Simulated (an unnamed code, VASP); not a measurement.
**Cross-check of WSe2 (2H-WSe2 monolayer) between VASP and the unnamed code**

Aim: how closely do two programs agree when they are given the same cell, functional and k mesh? Of the first pair: The structure shown is the start of the unnamed-code relaxation below; VASP solves that cell, so the two are compared at the walk's first step.

Calculated with the unnamed code; plane waves, with VASP 6.6.1 beside it; PBE with D3(BJ).

**1. Set-up**

The cell holds 3 atoms: 2 Se and 1 W. Cell: a = 3.320 Å, b = 3.320 Å, c = 38.440 Å, α = 90.0°, β = 90.0°, γ = 120.0°. Vacuum lies along c.

Structure file:

```cif
data_structure
_symmetry_space_group_name_H-M 'P 1'
_symmetry_Int_Tables_number 1
_cell_length_a 3.3200
_cell_length_b 3.3200
_cell_length_c 38.4403
_cell_angle_alpha 90.000
_cell_angle_beta 90.000
_cell_angle_gamma 120.000
_cell_volume 366.94
loop_
_atom_site_label
_atom_site_type_symbol
_atom_site_fract_x
_atom_site_fract_y
_atom_site_fract_z
_atom_site_occupancy
Se1 Se 0.33333 0.66667 0.45135 1
Se2 Se 0.33333 0.66667 0.54865 1
W3 W 0.00000 0.00000 0.50000 1
```

**2. The unnamed code: relaxation, PBE with D3(BJ)**

The unnamed code runs on its default PAW (the set named soft_2) files.

The two programs are compared at the cell with which this relaxation starts, whose forces are those of its first step.

input.yaml reads:

```yaml
crystal:
  lattice:
    - [3.32, 0.0, 0.0]
    - [-1.66, 2.8752043406, 0.0]
    - [0.0, 0.0, 38.4403479359]
  atoms:
    - { symbol: Se, position: [0.3333333333, 0.6666666667, 0.4513486722] }
    - { symbol: W, position: [0.0, 0.0, 0.5] }
    - { symbol: Se, position: [0.3333333333, 0.6666666667, 0.5486513278] }
  periodic: [true, true, false]
kpoints:
  mp_grid: { grid: [12, 12, 1] }
hamiltonian:
  xc: pbe
  dispersion: d3bj
scf:
  occupations: { method: fermi_dirac, width: 0.05 }
  convergence: { dr2_threshold: 1.0e-09 }
relax:
  f_tol: 0.004
  max_steps: 90
  cell: {}
output:
  write_potential: true
  write_density: true
  volumetric_format: npy
```

Run with:

```console
$ dft run input.yaml --threads 2 --pin off --max-ram 3072MiB --backend cpu --events-out ev --progress --plain --runs-dir out
```

Numbers of over 12 decimals in the logs are rounded to 6 here.

What it wrote:

```text
Warning: relax.cell: scf.convergence.dr2_threshold = 1e-9 eV is looser than the 1.58900694139e-10 eV advised for a relaxation that steers and ends on the stress (1e-10 eV for each atom of the cell: 3, times the square of relax.cell.stress_2d_tol = 0.05 N/m over 13.7 Å (the atoms' height at the walk's start and 5 Å past either face), 3.639e-2 GPa, over a crystal's default 0.05). What an SCF threshold leaves in a stress goes as its square root, and in the free energy as the threshold itself, and one threshold admits the most on a small cell: [figures from the program's tests cut] Set scf.convergence.dr2_threshold to 1.58900694139e-10 eV or tighter. [rest of the remark cut]
Engine: dft, aarch64-unknown-linux-gnu
Pseudopotentials: kind: paw
Pseudopotential: Se, paw, valence charge 16, recommended cutoff 420 eV (normal), Se.paw
Pseudopotential: W, paw, valence charge 14, recommended cutoff 420 eV (normal), W.paw
Functional definition: PBE
  parameter kappa = 0.804
  parameter beta = 0.066725
  exchange = pbe_x(kappa = kappa, mu = beta*pi^2/3)
  correlation = pbe_c(beta = beta)
Crystal: 3 atoms, lattice volume = 366.939 Å³
Basis set: ecut = 420 eV, 7293 PW (Γ), exchange–correlation on 48×48×540 points (8 copies of the dense FFT grid, shifted against one another)
Bands: 28, of which v1, the nominal top of the filled ones, is band 23 counted from 1 (22 counted from 0)
Symmetry: 12 space group operations
Space group: P-6m2 (ITA 187), of the structure as read, at distance tolerance 7.2e-5 Å
k-points: 19 of 144 (time reversal used)
Non-local potential: Se, projectors of the file, l = 0: 2, l = 1: 2, l = 2: 3, l = 3: 1
Non-local potential: W, projectors of the file, l = 0: 3, l = 1: 2, l = 2: 2, l = 3: 1
PAW form: soft (Blöchl's): semilocal exchange-correlation on the pseudo side does not see the compensation charge
PAW one-centre angular grid: Se, 590 points (default); XC on 64 Gauss nodes
PAW one-centre angular grid: W, 590 points (default); XC on 64 Gauss nodes
Initial density: superposition of atomic densities (neutral atoms: chi_scale 0, normalization atom), corrected by the library's trained network
Initial wavefunctions: pseudopotential atomic-orbital guess
Functional: x = pbe(κ = 0.804, μ = 0.219515), c = pbe(β = 0.066725)
SCF iter   1: F=—  HF=-21325.076272 eV  |F-HF|=—  |Δ(HF+E_count)|=         —  Δρ=2.17e-3  dr2=1.67e-2  ethr=1.77e-3  ⟨swp⟩=12.5  Hψ=3328  notcnv=0
preconditioner: auto → Resta (q_TF=auto, 1.930 Å⁻¹)  ε∞=2.1  [insulator: Δε(μ)=1.081 eV  Ē_g=7.984 eV  σ=0.050 eV  W_gap=1.00  n_scr=22 (ndim 8)  ℏωp=8.2 eV  f_vac=0.802  D(μ)=0.00/eV (n_scr^D=0)  ε∞_Penn≈2.1  vacuum switching on, ρ_ref=4.6e-3 e/Å³]
SCF iter   2: F=—  HF=-21325.083623 eV  |F-HF|=—  |Δ(HF+E_count)|=   7.35e-3  Δρ=1.79e-3  dr2=3.47e-2  ethr=3.62e-5  ⟨swp⟩=3.3  Hψ=1462  notcnv=0  defer=6
SCF iter   3: F=—  HF=-21325.081245 eV  |F-HF|=—  |Δ(HF+E_count)|=   2.38e-3  Δρ=9.44e-4  dr2=3.44e-3  ethr=3.62e-5  ⟨swp⟩=2.9  Hψ=874  notcnv=0  defer=6
SCF iter   4: F=—  HF=-21325.082336 eV  |F-HF|=—  |Δ(HF+E_count)|=   1.09e-3  Δρ=1.56e-4  dr2=4.16e-5  ethr=7.47e-6  ⟨swp⟩=2.7  Hψ=800  notcnv=0  defer=6
SCF iter   5: F=—  HF=-21325.082356 eV  |F-HF|=—  |Δ(HF+E_count)|=   1.96e-5  Δρ=3.42e-5  dr2=3.25e-6  ethr=9.04e-8  ⟨swp⟩=3.9  Hψ=1134  notcnv=0  defer=6
SCF iter   6: F=—  HF=-21325.082288 eV  |F-HF|=—  |Δ(HF+E_count)|=   6.85e-5  Δρ=7.03e-6  dr2=2.75e-7  ethr=7.07e-9  ⟨swp⟩=2.9  Hψ=1059  notcnv=0  defer=6
SCF iter   7: F=—  HF=-21325.082288 eV  |F-HF|=—  |Δ(HF+E_count)|=   3.37e-8  Δρ=2.03e-6  dr2=3.23e-8  ethr=5.99e-10  ⟨swp⟩=3.5  Hψ=1174  notcnv=0  defer=6
SCF iter   8: F=—  HF=-21325.082288 eV  |F-HF|=—  |Δ(HF+E_count)|=   1.05e-8  Δρ=8.49e-7  dr2=5.54e-9  ethr=7.03e-11  ⟨swp⟩=3.3  Hψ=1123  notcnv=0  defer=6
SCF iter   9: F=—  HF=-21325.082288 eV  |F-HF|=—  |Δ(HF+E_count)|=   8.05e-9  Δρ=2.91e-7  dr2=1.04e-9  ethr=2.17e-12  ⟨swp⟩=13.1  Hψ=4074  notcnv=0
SCF iter  10: F=-21325.082288 eV  HF=-21325.082288 eV  |F-HF|=2.40e-10  |Δ(HF+E_count)|=   1.56e-9  Δρ=4.57e-8  dr2=2.63e-11  ethr=2.17e-12  ⟨swp⟩=10.4  Hψ=3080  notcnv=0
SCF 1 converged in 10 iterations: F = -21325.082288 eV  dr2 = 2.63e-11
  greatest PAW one-centre occupation: 1.000 electrons in one spin orbital (limit 2), on the Se atom at site 2 (counted from 0), in its partial waves of l = 2
[...]
preconditioner: auto → Resta (q_TF=auto, 1.934 Å⁻¹)  ε∞=1.9  [insulator: Δε(μ)=1.606 eV  Ē_g=8.777 eV  σ=0.050 eV  W_gap=1.00  n_scr=22 (ndim 8)  ℏωp=8.3 eV  f_vac=0.812  D(μ)=0.00/eV (n_scr^D=0)  ε∞_Penn≈1.9  vacuum switching on, ρ_ref=5.6e-3 e/Å³]
SCF iter   2: F=—  HF=-21325.658440 eV  |F-HF|=—  |Δ(HF+E_count)|=   1.90e-5  Δρ=5.47e-5  dr2=2.30e-5  ethr=9.54e-8  ⟨swp⟩=2.9  Hψ=797  notcnv=0
SCF iter   3: F=—  HF=-21325.658442 eV  |F-HF|=—  |Δ(HF+E_count)|=   2.39e-6  Δρ=4.16e-5  dr2=1.29e-5  ethr=5.00e-8  ⟨swp⟩=2.9  Hψ=820  notcnv=0
SCF iter   4: F=—  HF=-21325.658438 eV  |F-HF|=—  |Δ(HF+E_count)|=   3.78e-6  Δρ=1.03e-5  dr2=2.28e-7  ethr=2.80e-8  ⟨swp⟩=2.8  Hψ=742  notcnv=0
SCF iter   5: F=—  HF=-21325.658362 eV  |F-HF|=—  |Δ(HF+E_count)|=   7.59e-5  Δρ=2.19e-6  dr2=2.80e-8  ethr=4.95e-10  ⟨swp⟩=4.2  Hψ=1161  notcnv=0
SCF iter   6: F=—  HF=-21325.658362 eV  |F-HF|=—  |Δ(HF+E_count)|=   2.05e-8  Δρ=3.72e-7  dr2=1.24e-9  ethr=6.08e-11  ⟨swp⟩=2.9  Hψ=820  notcnv=0
SCF iter   7: F=-21325.658362 eV  HF=-21325.658362 eV  |F-HF|=9.97e-10  |Δ(HF+E_count)|=   2.89e-9  Δρ=1.37e-7  dr2=1.37e-10  ethr=2.17e-12  ⟨swp⟩=12.5  Hψ=3803  notcnv=0
SCF 3 converged in 7 iterations: F = -21325.658362 eV  dr2 = 1.37e-10
relax step   3: F+E_penalty+E_count = -21325.65836249 eV  Δ(F+E_penalty+E_count) = -8.133e-4 eV  max|allowed force component| = 2.765e-2 eV/Å  Δτ_max = 0.0037 Å  P = -0.667 N/m  Ω = 362.916 Å³  energy of the carried Pulay correction = +1.003e-4 eV  fix = [c, alpha, beta]  reactions: c -0.000 N/m  (7 SCF iters, accepted)
[...]
relax step   4: F+E_penalty+E_count = -21325.66062584 eV  Δ(F+E_penalty+E_count) = -2.263e-3 eV  max|allowed force component| = 2.951e-3 eV/Å  Δτ_max = 0.0078 Å  P = +0.041 N/m  Ω = 359.156 Å³  energy of the carried Pulay correction = +1.950e-4 eV  fix = [c, alpha, beta]  reactions: c +0.000 N/m  (7 SCF iters, accepted)
[...]
relax step   5: F+E_penalty+E_count = -21325.66039074 eV  Δ(F+E_penalty+E_count) = +2.351e-4 eV  max|allowed force component| = 3.027e-3 eV/Å  Δτ_max = 0.0000 Å  P = +0.044 N/m  Ω = 359.156 Å³  fix = [c, alpha, beta]  reactions: c +0.000 N/m  stress off target by 4.42e-2 N/m on what of the cell is left free  SCF on the basis re-selected at this cell (its energy is not comparable with the rows above)  (5 SCF iters)
basis re-selected at this cell: Δ(F+E_penalty+E_count) = +2.351e-4 eV, ΔP = +0.003 N/m vs the last step (what re-selecting the basis moved, of the pressure what is left beyond the Pulay correction that the steps carried, after the strain that the cell walked since its last selection, with what the two solves' SCF thresholds leave and, on support functions, any second-order correction that the steps lacked; it is no m [...]
SCF converged after 5 iterations
Free energy (F): -21325.660391 eV
Harris-Foulkes:  -21325.660391 eV  (|F-HF|=1.02e-10)
Internal energy: -21325.660391 eV  (E = F + TS)
E sigma→0 (E₀):  -21325.660391 eV
Fermi energy:    -4.264770 eV
--- Per-component energies (eV) ---
  E_band       = -1655.414908
  E_kinetic    = 689.002336
  E_local      = -167145.500056  (includes V_loc(G=0)·N_el)
  E_nonlocal   = -1189.940820
  E_hartree    = 83057.642031
  E_xc         = -476.197578
  E_vxc        = -436.301142  (∫ρ·V_xc dr)
  E_paw        = -12385.553713  (= ΣΔE_a)
  E_vpaw       = 312.042440  (= ΣTr[D̂ρ^β])
  E_aug_tail   = -0.001254  (compensation charges beyond the density's cutoff)
  E_ewald      = 76125.900663
  E_disp       = -1.012000  (pairwise vdW)
  E_smearing   = -0.000000  (= −TS)
  E_closure    = -0.000000  (closes the sum)
  Σ components = -21325.660391   (vs F -21325.660391, Δ=0.00e0)
--- Forces (eV/Å), atoms counted from 1 ---
  atom   1  Se    -0.00000000    -0.00000000    -0.00302673
  atom   2  W      0.00000000     0.00000000     0.00000000
  atom   3  Se     0.00000000    -0.00000000     0.00302673
  max |Σ_I F_I| component: 3.70e-17 eV/Å
--- 2D stress c σ (N/m, compression-positive) ---
        0.044190      -0.000000      -0.000000
       -0.000000       0.044190      -0.000000
       -0.000000      -0.000000       0.000000
  P = ½ c Tr σ = 0.0442 N/m
--- Band table (eV; the first three rows and the last of 19) ---
  k-point 0: bands = [... 19 lower, -7.3217, -6.2216, -6.2216, -5.4855, -2.0621, -2.0621, -1.9109, -1.9109, ... 1 higher]
  k-point 1: bands = [... 19 lower, -7.2502, -6.4009, -6.2100, -5.5091, -2.3743, -2.3061, -2.0472, -1.8816, ... 1 higher]
  k-point 2: bands = [... 19 lower, -6.9670, -6.8198, -6.3935, -5.6655, -2.9778, -2.5020, -2.3531, -1.4804, ... 1 higher]
  k-point 18: bands = [... 19 lower, -8.8006, -8.3903, -7.4620, -5.0566, -3.3805, -2.2818, -1.5290, -0.0524, ... 1 higher]
  the weakly bound empty levels are not read free of the cell's end (no_gap_told)
--- Relaxed structure (4 steps of the walk, 4 accepted, 1 SCFs on fresh bases) ---
  F+E_penalty+E_count = -21325.66039074 eV   max|allowed force component| = 3.027e-3 eV/Å   (the final SCF, on the basis selected at the relaxed cell)
  cell:  # Å, volume = 359.1564 Å³
    - [3.284602, -1.964961962598974e-18, 0]
    - [-1.642301, 2.844549, 0]
    - [0, 0, 38.4403479359]
  atoms:
    - { symbol: Se, position: [0.333333, 0.666667, 0.456169] }
    - { symbol: W, position: [0, -2.8783559898885975e-17, 0.500000] }
    - { symbol: Se, position: [0.333333, 0.666667, 0.543831] }
```

The job ended after 46 s (2 threads of Arm Neoverse V1, shared host; peak memory 0.61 GiB).

**3. VASP: single point, PBE with D3(BJ), start cell, pair 1**

The same cell, functional, mesh and smearing now go to VASP, with its own data sets.

Lines of VASP's logs that name or quote its potential files are left out.

INCAR reads:

```
SYSTEM = WSe2
PREC = Accurate
ENCUT = 520
EDIFF = 1E-06
NELM = 120
ISMEAR = -1
SIGMA = 0.05
LREAL = .FALSE.
ALGO = Normal
GGA = PE
IVDW = 12
NBANDS = 15
LASPH = .TRUE.
LORBIT = 11
LWAVE = .FALSE.
LCHARG = .FALSE.
ISIF = 2
LDIPOL = .TRUE.
IDIPOL = 3
DIPOL = 0.5 0.5 0.5
LVHAR = .TRUE.
GGA_COMPAT = .FALSE.
EFERMI = MIDGAP
NELMDL = -8
```

POSCAR reads:

```
WSe2
1.0
    3.3200000000      0.0000000000      0.0000000000
   -1.6600000000      2.8752040000      0.0000000000
    0.0000000000      0.0000000000     38.4403480000
Se W
2 1
Direct
    0.3333333333      0.6666666667      0.4513486715
    0.3333333333      0.6666666667      0.5486513285
    0.0000000000      0.0000000000      0.5000000000
```

KPOINTS reads:

```
Automatic mesh
0
Gamma
12 12 1
0 0 0
```

PAW data sets: Se and W (PBE family, release 64).

Run with:

```console
$ mpirun -np 1 vasp_std
```

What it wrote:

```text
[banner, memory and clock lines left out]
running    1 mpi-ranks, on    1 nodes
 distrk:  each k-point on    1 cores,    1 groups
 distr:  one band on    1 cores,    1 groups

 POSCAR found type information on POSCAR SeW
 POSCAR found :  2 types and       3 ions
 LDA part: xc-table for (Slater+PW92), standard interpolation
 POSCAR, INCAR and KPOINTS ok, starting setup
 FFT: planning ... GRIDC
 FFT: planning ... GRID_SOFT
 FFT: planning ... GRID
 WAVECAR not read
 entering main loop
       N       E                     dE             d eps       ncg     rms          rms(c)
DAV:   1     0.130276099062E+03    0.13028E+03   -0.51704E+03   570   0.804E+02
DAV:   2    -0.443799628010E+01   -0.13471E+03   -0.12324E+03  1039   0.132E+02
DAV:   3    -0.220828089848E+02   -0.17645E+02   -0.17496E+02   815   0.658E+01
DAV:   4    -0.224748741812E+02   -0.39207E+00   -0.38912E+00   725   0.125E+01
DAV:   5    -0.224822546912E+02   -0.73805E-02   -0.73691E-02   775   0.153E+00
DAV:   6    -0.224824621530E+02   -0.20746E-03   -0.20745E-03   762   0.263E-01
DAV:   7    -0.224824674965E+02   -0.53435E-05   -0.53434E-05   803   0.387E-02
DAV:   8    -0.224824676964E+02   -0.19990E-06   -0.19997E-06   650   0.731E-03    0.168E+01
DAV:   9    -0.216232593431E+02    0.85921E+00   -0.37770E+00   838   0.139E+01    0.571E+00
DAV:  10    -0.215101864683E+02    0.11307E+00   -0.40676E+00   753   0.136E+01    0.554E+00
DAV:  11    -0.211267624421E+02    0.38342E+00   -0.58080E-01   703   0.608E+00    0.588E-01
DAV:  12    -0.211288466203E+02   -0.20842E-02   -0.80202E-02   745   0.179E+00    0.246E-01
DAV:  13    -0.211267648573E+02    0.20818E-02   -0.23872E-03   801   0.353E-01    0.164E-01
DAV:  14    -0.211256699250E+02    0.10949E-02   -0.10577E-03   752   0.179E-01    0.524E-02
[...]
DAV:  19    -0.211258459858E+02   -0.12847E-03   -0.96418E-06   640   0.155E-02    0.506E-03
DAV:  20    -0.211258835344E+02   -0.37549E-04   -0.17215E-06   641   0.774E-03    0.423E-03
DAV:  21    -0.211259066242E+02   -0.23090E-04   -0.57189E-07   533   0.364E-03    0.151E-03
DAV:  22    -0.211259183978E+02   -0.11774E-04   -0.61742E-07   562   0.230E-03    0.405E-04
DAV:  23    -0.211259288844E+02   -0.10487E-04   -0.27681E-07   546   0.162E-03    0.256E-04
DAV:  24    -0.211259334134E+02   -0.45289E-05   -0.13005E-07   574   0.104E-03    0.327E-04
DAV:  25    -0.211259354991E+02   -0.20858E-05   -0.36517E-08   530   0.829E-04    0.334E-04
DAV:  26    -0.211259359572E+02   -0.45811E-06   -0.87393E-09   537   0.372E-04
   1 F= -.22075370E+02 E0= -.22075370E+02  d E =-.142414E-05
```

[end of part 1 of 2]

[Lines on the potential files, build, host, timing and source positions are cut from VASP's logs without a mark.]

[Logs are printed without paths, hosts, clocks, repeated set-up lines and the standing remarks that a program may print on its own settings, such as how far it seeks lower states.]

[Hosts, paths, dates, database ids (printed as entryN), source tags and the programs' standing remarks are cut or masked in the printed files.]

[VASP runs that did not converge can be left out without a line of their own.]
